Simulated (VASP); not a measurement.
Calculation: PBEsol GGA, VASP's PBE PAW potentials (set 64) (plane waves; VASP 6.6.1).

A VASP calculation is set up with these files.

### INCAR
```
ISMEAR = 0   # Gaussian
ALGO = Normal
LASPH = .TRUE.   # aspherical one-centre terms
LCHARG = .FALSE.
LWAVE = .FALSE.
NELM = 100
PREC = Accurate
ICHARG = 11
LREAL = .FALSE.
SYSTEM = YN
LORBIT = 11   # lm-projected
ENCUT = 520   # plane-wave cut-off (eV)
GGA = PS   # PBEsol
LMAXMIX = 4   # l cut-off of mixed one-centre charges
EDIFF = 1E-7
SIGMA = 0.05
```

File KPOINTS:
```
k-points along high-symmetry lines
15
Line-mode
Reciprocal
  0.000000   0.000000   0.000000 ! GAMMA
  0.500000   0.000000   0.500000 ! X

  0.500000   0.000000   0.500000 ! X
  0.625000   0.250000   0.625000 ! U

  0.375000   0.375000   0.750000 ! K
  0.000000   0.000000   0.000000 ! GAMMA

  0.000000   0.000000   0.000000 ! GAMMA
  0.500000   0.500000   0.500000 ! L

  0.500000   0.500000   0.500000 ! L
  0.500000   0.250000   0.750000 ! W

  0.500000   0.250000   0.750000 ! W
  0.500000   0.000000   0.500000 ! X
```

### POSCAR
```
YN
3.4335110
  0.0000000000   0.7071066887   0.7071066887
  0.7071066887   0.0000000000   0.7071066887
  0.7071066887   0.7071066887   0.0000000000
N Y
1 1
Cartesian
  0.0000000000   0.0000000000   0.0000000000
  0.7071066887   0.7071066887   0.7071066887
```

POTCAR, in this order: N Y_sv (PBE.64 set). Program: vasp_std. Read from the step before: CHGCAR.

The run wrote:

File OSZICAR:
```
       N       E                     dE             d eps       ncg     rms          rms(c)
DAV:   1     0.506101140179E+02    0.50610E+02   -0.84942E+03  2160   0.133E+03
DAV:   2    -0.129063298310E+02   -0.63516E+02   -0.58683E+02  2760   0.251E+02
DAV:   3    -0.165802060169E+02   -0.36739E+01   -0.35193E+01  3216   0.484E+01
DAV:   4    -0.167187328076E+02   -0.13853E+00   -0.13801E+00  2800   0.700E+00
DAV:   5    -0.167209902866E+02   -0.22575E-02   -0.22573E-02  2944   0.773E-01
DAV:   6    -0.167210293435E+02   -0.39057E-04   -0.39057E-04  2836   0.775E-02
DAV:   7    -0.167210299301E+02   -0.58662E-06   -0.58685E-06  2760   0.830E-03
DAV:   8    -0.167210299511E+02   -0.20940E-07   -0.20878E-07  1912   0.106E-03
   1 F= -.16721030E+02 E0= -.16719939E+02  d E =-.218189E-02
```

File OUTCAR:
```
 val. band max:        4.1297159150   @ k =   0.0000   0.0000   0.0000

 cond. band min:       4.2001425680   @ k =   0.5000   0.0000   0.5000



 k-point     1 :       0.0000    0.0000    0.0000
  band No.  band energies     occupation
      1     -36.4755      2.00000
      2     -16.1254      2.00000
      3     -16.1254      2.00000
      4     -16.1254      2.00000
      5      -8.7888      2.00000
      6       4.1297      1.81562
      7       4.1297      1.81562
      8       4.1297      1.81562
      9       7.2533      0.00000
     10       7.2533      0.00000
     11       7.2533      0.00000
     12       8.3909      0.00000

 k-point     2 :       0.0357    0.0000    0.0357
  band No.  band energies     occupation
      1     -36.4733      2.00000
      2     -16.1440      2.00000
      3     -16.1300      2.00000
      4     -16.1300      2.00000
      5      -8.7555      2.00000
      6       3.9404      2.00000
      7       4.0980      1.97381
      8       4.0980      1.97381
      9       7.1873      0.00000
     10       7.3413      0.00000
     11       7.3413      0.00000
     12       8.4841      0.00000

 k-point     3 :       0.0714    0.0000    0.0714
  band No.  band energies     occupation
      1     -36.4668      2.00000
      2     -16.1973      2.00000
      3     -16.1434      2.00000
      4     -16.1434      2.00000
      5      -8.6611      2.00000
      6       3.4762      2.00000
      7       4.0155      1.99999
      8       4.0155      1.99999
      9       7.0021      0.00000
     10       7.5910      0.00000
     11       7.5910      0.00000
     12       8.6547      0.00000

 k-point     4 :       0.1071    0.0000    0.1071
  band No.  band energies     occupation
      1     -36.4563      2.00000
      2     -16.2788      2.00000
      3     -16.1650      2.00000
      4     -16.1650      2.00000
      5      -8.5208      2.00000
      6       2.9116      2.00000
      7       3.9091      2.00000
...
```

The density is held fixed in this step, so its total energy and stress have no physical meaning.

The structure comes from a measured YN entry (Fm-3m) of the Crystallography Open Database, whose conditions weren't checked. It was relaxed first.
